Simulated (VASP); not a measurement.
All values below come from HSE06 screened hybrid, VASP's PBE PAW potentials (set 64) (plane waves; VASP).

The input files of a VASP run:

INCAR:
```
# general
SYSTEM    =  Ga31InAs32
PREC      =  Normal
ENCUT     =  400
LREAL     =  Auto
LASPH     =  .TRUE.
ISYM      =  0
NELECT    =  258.0

# electronic loop
EDIFF     =  1E-5
NELM      =  50
NELMIN    =  4
ALGO      =  Normal
LMAXMIX   =  4

# smearing
ISMEAR    =  0
SIGMA     =  0.05

# functional
GGA       =  PE
LHFCALC   =  .TRUE.
AEXX      =  0.25
HFSCREEN  =  0.2
PRECFOCK  =  Fast

# ions
ISIF      =  0

# output
LWAVE     =  .FALSE.
LCHARG    =  .FALSE.
```

POSCAR:
```
Ga31InAs32
1
   11.5222104216     0.0000000000     0.0000000000
    0.0000000000    11.5222104216     0.0000000000
    0.0000000000     0.0000000000    11.5222104216
Ga As In
31 32 1
Direct
  0.5000153851   0.0001240813   0.0001798656
  0.7500052802   0.2498323622   0.0000719567
  0.7500042733   0.9998429430   0.2500760797
  0.9999877467   0.9999717343   0.9999702755
  0.2501733920   0.2500514681   0.0003285803
  0.4999372078   0.4998821816   0.0001581541
  0.7500035410   0.7500089992   0.0000992650
  0.2501465788   0.0003872944   0.2501385492
  0.5001072659   0.2485321638   0.2485259094
  0.7521251915   0.5007545280   0.2480761976
  0.4999543517   0.0000591302   0.4999239237
  0.7520366276   0.2481151020   0.5005590991
  0.7499943991   0.0001732403   0.7499557361
  0.9999447949   0.4999989631   0.0002549324
  0.2499020027   0.7500924934   0.0000778934
  0.0002532264   0.2500880181   0.2500828370
  0.2482000641   0.4997088938   0.2481215856
  0.5006632588   0.7521567723   0.2479968661
  0.9998855044   0.9999630337   0.5000316436
  0.2480964837   0.2481909248   0.4998268347
  0.7516452821   0.7516220852   0.4999898804
  0.2500115726   0.9998658037   0.7499936146
  0.5004631710   0.2480017987   0.7521694010
  0.7522103998   0.4992864468   0.7523664061
  0.9998920196   0.7500512001   0.2500626466
  0.0000429386   0.4999288768   0.4999033144
  0.2480027259   0.7521665776   0.5004609464
  0.9999660118   0.2499111270   0.7500038410
  0.2474251104   0.5011019334   0.7526215744
  0.4995237956   0.7521201598   0.7522315093
  0.0000415656   0.7501390492   0.7499452066
  0.6250379204   0.1243807837   0.1245690612
  0.8756698103   0.3748934152   0.1244246931
  0.8757157436   0.1243446784   0.3749120303
  0.1249875871   0.1249759871   0.1249833709
  0.3751433486   0.3750073801   0.1251027277
  0.6250004759   0.6250149584   0.1247919855
  0.8750279016   0.8750210551   0.1249741496
  0.3751538915   0.1251643751   0.3750901237
  0.6322360721   0.3686860046   0.3685802480
  0.8751839084   0.6251458538   0.3751641781
  0.6249485720   0.1248965992   0.6249557210
  0.8753058742   0.3749661349   0.6250501329
  0.8750366690   0.1249608829   0.8750268059
  0.1242888029   0.6250734553   0.1244104643
  0.3749020843   0.8758092484   0.1243894152
  0.1250209398   0.3750578303   0.3750350864
  0.3681761157   0.6322922836   0.3680886747
  0.6250970731   0.8750831591   0.3751710206
  0.1243005128   0.1242216876   0.6250880194
  0.3672021789   0.3680416033   0.6331824694
  0.6319579614   0.6317650311   0.6328445031
  0.8755501148   0.8756558496   0.6250663383
  0.3748964013   0.1242481107   0.8757850115
  0.6250367702   0.3748841843   0.8753768569
  0.8758442075   0.6251288268   0.8758146850
  0.1243121700   0.8758469193   0.3749134450
  0.1247123150   0.6251559959   0.6248911240
  0.3750380537   0.8751884163   0.6250193978
  0.1241684626   0.3748758966   0.8759733820
  0.3749821828   0.6251617887   0.8754590124
  0.6251167120   0.8758634399   0.8758207604
  0.1249736124   0.8750298988   0.8750287935
  0.4991613854   0.4999358799   0.5011017867
```

KPOINTS:
```
Automatic mesh
0
Gamma
1 1 1
0 0 0
```

POTCAR, in this order: Ga As In (PBE.64 set). Program: vasp_gam. Read from the step before: WAVECAR.

Question: What will the output report for the number of irreducible k-points (NKPTS), largest plane-wave count, FFT grid (NGX, NGY, NGZ)?

Answer: 
```yaml
number of irreducible k-points (NKPTS): 1
largest_plane_wave_count: 13913
FFT grid (NGX, NGY, NGZ): 56 × 56 × 56
```

The cell is a supercell with a defect, built from GaAs (zinc blende): In_Ga, charge -2. The cell's shape comes from a PBE relaxation. The run is not spin-polarised, so no state with unpaired spins was tried.
